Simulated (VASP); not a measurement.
# Si (Fd-3m) in VASP: single point with PBE

Aim: the single point of Si with PBE.

Everything below comes from runs of VASP 6.6.1. Logs are shortened: lines on timing, memory, paths and dates and some standing lists are left out, and cuts for length are marked.

### 1 The cell of the first run

The structure is cubic, space group Fd-3m (No. 227). Conventional cell: a = 5.470 Å, b = 5.470 Å, c = 5.470 Å, α = 90.00°, β = 90.00°, γ = 90.00°. Si (site symmetry -43m) has 4 Si at 2.37 Å within 3.1 Å.

### 2 Single point, PBE

INCAR

```
SYSTEM = Si
PREC = Accurate
ENCUT = 500
EDIFF = 1E-6
ISMEAR = 0
SIGMA = 0.02
LREAL = .False.
LASPH = .True.
NELM = 120
ALGO = Normal
ISIF = 2
LWAVE = .False.
LCHARG = .True.
GGA = PE
LELF = .True.
LVHAR = .True.
NBANDS = 11
GGA_COMPAT = .False.
```

KPOINTS

```
regular mesh
0
Gamma
  8 8 8
  0 0 0
```

POSCAR

```
Si
1.0
    0.0000000000      2.7348307987      2.7348307987
    2.7348307987      0.0000000000      2.7348307987
    2.7348307987      2.7348307987      0.0000000000
Si
2
Direct
    0.0000000000      0.0000000000      0.0000000000
    0.2500000000      0.2500000000      0.2500000000
```

Potentials or basis: VASP PAW PBE potentials, release 64 (Si).

The run is started by

```bash
> cat potpaw_PBE.64/Si/POTCAR > POTCAR
> mpirun -np 1 vasp_std > vasp.out
```

OUTCAR:

```text
SYSTEM = Si
   PREC = Accurate
   ENCUT = 500
   EDIFF = 1E-6
   ISMEAR = 0
   LREAL = .False.
   LASPH = .True.
   NELM = 120
   ISIF = 2
   GGA = PE

 ion  position               nearest neighbor table
   1  0.000  0.000  0.000-   2 2.37   2 2.37   2 2.37   2 2.37
   2  0.250  0.250  0.250-   1 2.37   1 2.37   1 2.37   1 2.37

  LATTYP: Found a face centered cubic cell.
 ALAT       =     5.4696615974

  Lattice vectors:

 A1 = (   0.0000000000,   2.7348307987,   2.7348307987)
 A2 = (   2.7348307987,   0.0000000000,   2.7348307987)
 A3 = (   2.7348307987,   2.7348307987,   0.0000000000)

Analysis of symmetry for initial positions (statically):
=====================================================================
 Subroutine PRICEL returns:
 Original cell was already a primitive cell.

 Routine SETGRP: Setting up the symmetry group for a
 face centered cubic supercell.

 Subroutine GETGRP returns: Found 48 space group operations
 (whereof 24 operations were pure point group operations)
 out of a pool of 48 trial point group operations.

The static configuration has the point symmetry T_d .
 The point group associated with its full space group is O_h .

Analysis of symmetry for dynamics (positions and initial velocities):
=====================================================================
 Subroutine PRICEL returns:
 Original cell was already a primitive cell.

 Routine SETGRP: Setting up the symmetry group for a
 face centered cubic supercell.

 Subroutine GETGRP returns: Found 48 space group operations
 (whereof 24 operations were pure point group operations)
 out of a pool of 48 trial point group operations.

The dynamic configuration has the point symmetry T_d .
 The point group associated with its full space group is O_h .

 Subroutine INISYM returns: Found 48 space group operations
 (whereof 24 operations are pure point group operations),
 and found     1 'primitive' translations

----------------------------------------------------------------------------------------

                                     Primitive cell

  volume of cell :      40.9092

  direct lattice vectors                    reciprocal lattice vectors
     0.000000000  2.734830799  2.734830799    -0.182826667  0.182826667  0.182826667
     2.734830799  0.000000000  2.734830799     0.182826667 -0.182826667  0.182826667
     2.734830799  2.734830799  0.000000000     0.182826667  0.182826667 -0.182826667

  length of vectors
     3.867634806  3.867634806  3.867634806     0.316665076  0.316665076  0.316665076

  position of ions in fractional coordinates (direct lattice)
     0.000000000  0.000000000  0.000000000
     0.250000000  0.250000000  0.250000000

  ion indices of the primitive-cell ions
   primitive index   ion index
                 1           1
                 2           2

----------------------------------------------------------------------------------------

 KPOINTS: regular mesh

Automatic generation of k-mesh.
 Grid dimensions read from file:
 generate k-points for:    8    8    8

 Generating k-lattice:

  Cartesian coordinates                     Fractional coordinates (reciprocal lattice)
    -0.022853333  0.022853333  0.022853333     0.125000000  0.000000000  0.000000000
     0.022853333 -0.022853333  0.022853333     0.000000000  0.125000000  0.000000000
     0.022853333  0.022853333 -0.022853333     0.000000000  0.000000000  0.125000000

  Length of vectors
     0.039583135  0.039583135  0.039583135

  Shift w.r.t. Gamma in fractional coordinates (k-lattice)
     0.000000000  0.000000000  0.000000000

 Subroutine IBZKPT returns following result:
 ===========================================

 Found     29 irreducible k-points:

 Following reciprocal coordinates:
            Coordinates               Weight
  0.000000  0.000000  0.000000      1.000000
  0.125000  0.000000  0.000000      8.000000
  0.250000  0.000000  0.000000      8.000000
  0.375000  0.000000  0.000000      8.000000
  0.500000  0.000000  0.000000      4.000000
  0.125000  0.125000  0.000000      6.000000
[... 16 lines left out ...]
  0.500000  0.250000  0.125000     48.000000
 -0.375000  0.250000  0.125000     24.000000
 [... further k-points ...]
   k-points           NKPTS =     29   k-points in BZ     NKDIM =     29   number of bands    NBANDS=     11
   number of dos      NEDOS =    301   number of ions     NIONS =      2
   total plane-waves  NPLWV =  21952
   dimension x,y,z NGX =    28 NGY =   28 NGZ =   28
   dimension x,y,z NGXF=    56 NGYF=   56 NGZF=   56
   ions per type =               2
   NGX,Y,Z   is equivalent  to a cutoff of  12.04, 12.04, 12.04 a.u.
   NGXF,Y,Z  is equivalent  to a cutoff of  24.07, 24.07, 24.07 a.u.
 SYSTEM =  Si
   PREC   = accura    normal or accurate (medium, high low for compatibility)
   ISTART =      0    job   : 0-new  1-cont  2-samecut
   ICHARG =      2    charge: 1-file 2-atom 10-const
   ISPIN  =      1    spin polarized calculation?
   LNONCOLLINEAR =      F non collinear calculations
   LSORBIT =      F    spin-orbit coupling
   LASPH  =      T    aspherical Exc in radial PAW
   ENCUT  =  500.0 eV  36.75 Ry    6.06 a.u.   7.05  7.05  7.05*2*pi/ulx,y,z
   NELM   =    120;   NELMIN=  2; NELMDL= -5     # of ELM steps
   EDIFF  = 0.1E-05   stopping-criterion for ELM
   LREAL  =      F    real-space projection
   EDIFFG = 0.1E-04   stopping-criterion for IOM
   NSW    =      0    number of steps for IOM
   IBRION =     -1    ionic relax: 0-MD 1-quasi-New 2-CG
   NFREE  =      0    steps in history (QN), initial steepest desc. (CG)
   ISIF   =      2    stress and relaxation
   ISYM   =      2    0-nonsym 1-usesym 2-fastsym
   POTIM  = 0.5000    time-step for ionic-motion
   TEBEG  =    0.0;   TEEND  =   0.0 temperature during run
   PSTRESS=    0.0 pullay stress
   NELECT =       8.0000    total number of electrons
   NUPDOWN=      -1.0000    fix difference up-down
   EMIN   =  10.00;   EMAX   =-10.00  energy-range for DOS
   EFERMI =   0.00;   METHOD = LEGACY
   ISMEAR =     0;   SIGMA  =   0.02  broadening in eV -4-tet -1-fermi 0-gaus
   EFERMI_NEDOS =   21; number of points for ismear=-14 and -15
   IALGO  =     38    algorithm
   IMIX   =      4    mixing-type and parameters
     AMIX     =   0.40;   BMIX     =  1.00
     AMIX_MAG =   1.60;   BMIX_MAG =  1.00
  volume/ion in A,a.u.               =      20.45       138.03
  Fermi-wavevector in a.u.,A,eV,Ry     =   0.950235  1.795684 12.285334  0.902947
  Thomas-Fermi vector in A             =   2.078593
   LORBIT       =      0    0 simple, 1 ext, 2 COOP (PROOUT), +10 PAW based schemes
   GGA     = PE    functional components
   LHFCALC =     F    Hartree Fock is set to
   AEXX    =    0.0000 exact exchange contribution
   IVDW    =     0    specifies the selected vdW correction
   LEPSILON=     F    determine dielectric tensor
   LRPA    =     F    only Hartree local field effects (RPA)
 non-spin polarized calculation
 Gauss-broadening in eV      SIGMA  =   0.02
  energy-cutoff  :      500.00
  volume of cell :       40.91
 maximum number of plane-waves:      1056
   NGX = 15   NGY = 15   NGZ = 15

 number of electron       8.0000000 magnetization

 Free energy of the ion-electron system (eV)
  ---------------------------------------------------
  ext. energy  EPLUGINS =         0.00000000
  ---------------------------------------------------
  free energy    TOTEN  =       -10.84606678 eV

  energy without entropy =      -10.84606678  energy(sigma->0) =      -10.84606678

 E-fermi :   5.7234     XC(G=0):  -9.3246

 val. band max:        5.6122501226   @ k =   0.0000   0.0000   0.0000
 cond. band min:       6.2630467827   @ k =   0.3750   0.3750   0.0000
 fundamental gap:      0.6507966602
 Fermi energy:         5.7233814275

 k-point     1 :       0.0000    0.0000    0.0000
  band No.  band energies     occupation
      1      -6.1992      2.00000
      2       5.6123      2.00000
      3       5.6123      2.00000
      4       5.6123      2.00000
      5       8.1685      0.00000
      6       8.1685      0.00000
      7       8.1685      0.00000
      8       8.7403      0.00000
      9      13.3206      0.00000
     10      13.3206      0.00000
     11      13.4873      0.00000

 k-point     2 :       0.1250    0.0000    0.0000
  band No.  band energies     occupation
      1      -5.9988      2.00000
      2       4.0216      2.00000
      3       5.3300      2.00000
      4       5.3300      2.00000
      5       8.0536      0.00000
      6       8.5838      0.00000
      7       8.5838      0.00000
      8      10.1407      0.00000
      9      12.8479      0.00000
     10      12.8479      0.00000
     11      14.2629      0.00000

 k-point     3 :       0.2500    0.0000    0.0000
  band No.  band energies     occupation
      1      -5.4147      2.00000
      2       1.7268      2.00000
      3       4.8675      2.00000
      4       4.8675      2.00000
      5       7.5697      0.00000
      6       9.1016      0.00000
      7       9.1016      0.00000
      8      12.3592      0.00000
      9      12.7988      0.00000
     10      12.7988      0.00000
     11      14.5400      0.00000
[... 267 lines left out ...]
 k-point    23 :       0.5000    0.2500    0.1250
  band No.  band energies     occupation
      1      -4.0258      2.00000
      2      -0.1744      2.00000
      3       2.3575      2.00000
      4       3.7255      2.00000
      5       8.4761      0.00000
      6       9.1413      0.00000
      7      10.5889      0.00000
      8      11.4892      0.00000
      9      14.5410      0.00000
     10      15.2367      0.00000
     11      17.5124      0.00000

 k-point    24 :      -0.3750    0.2500    0.1250
  band No.  band energies     occupation
      1      -3.3920      2.00000
      2      -1.0934      2.00000
      3       2.2261      2.00000
      4       3.5027      2.00000
      5       8.6349      0.00000
      6       8.7586      0.00000
      7      11.4576      0.00000
      8      12.6772      0.00000
      9      12.9174      0.00000
     10      16.1184      0.00000
     11      17.1623      0.00000

 [... further k-points ...]

------------------------ aborting loop because EDIFF is reached ----------------------------------------

  FORCE on cell =-STRESS in cart. coord.  units (eV):
  Direction    XX          YY          ZZ          XY          YZ          ZX
  --------------------------------------------------------------------------------------
  -------------------------------------------------------------------------------------
  Total       -0.0112246     -0.0112246     -0.0112246      0.0000000      0.0000000     -0.0000000
  in kB       -0.4396040     -0.4396040     -0.4396040      0.0000000      0.0000000     -0.0000000
  external PRESSURE =      -0.4396040 kB  Pullay stress =       0.0000000 kB

 VOLUME and BASIS-vectors are now :
 -----------------------------------------------------------------------------
  energy-cutoff  :      500.00
  volume of cell :       40.91
      direct lattice vectors                 reciprocal lattice vectors
     0.000000000  2.734830799  2.734830799    -0.182826667  0.182826667  0.182826667
     2.734830799  0.000000000  2.734830799     0.182826667 -0.182826667  0.182826667
     2.734830799  2.734830799  0.000000000     0.182826667  0.182826667 -0.182826667

 POSITION                                       TOTAL-FORCE (eV/Angst)
 -----------------------------------------------------------------------------------
      0.00000      0.00000      0.00000         0.000000      0.000000      0.000000
      1.36742      1.36742      1.36742        -0.000000     -0.000000     -0.000000
 -----------------------------------------------------------------------------------
    total drift:                                0.000000      0.000000     -0.000000

  FREE ENERGIE OF THE ION-ELECTRON SYSTEM (eV)
  ---------------------------------------------------
  free  energy   TOTEN  =       -10.8460667773 eV

  energy  without entropy=      -10.8460667773  energy(sigma->0) =      -10.84606678
```

It took 11 s on 1 thread of Intel Xeon 6975P-C, shared host; peak memory 0.15 GiB.

What came out:

```
Free energy            : -10.8461 eV
Pressure               : 0.0 GPa
Band gap on the k mesh : 0.65 eV, indirect (least direct gap 2.56 eV)
```

Levels at points of the mesh, in eV from the valence-band top:
```
           k point  band 2  band 3  band 4  band 5  band 6  band 7
(0.00, 0.00, 0.00)    0.00    0.00    0.00    2.56    2.56    2.56
(0.50, 0.00, 0.00)   -6.87   -1.18   -1.18    1.46    3.35    3.35
(0.50, 0.50, 0.00)   -7.74   -2.79   -2.79    0.75    0.75    9.93
```
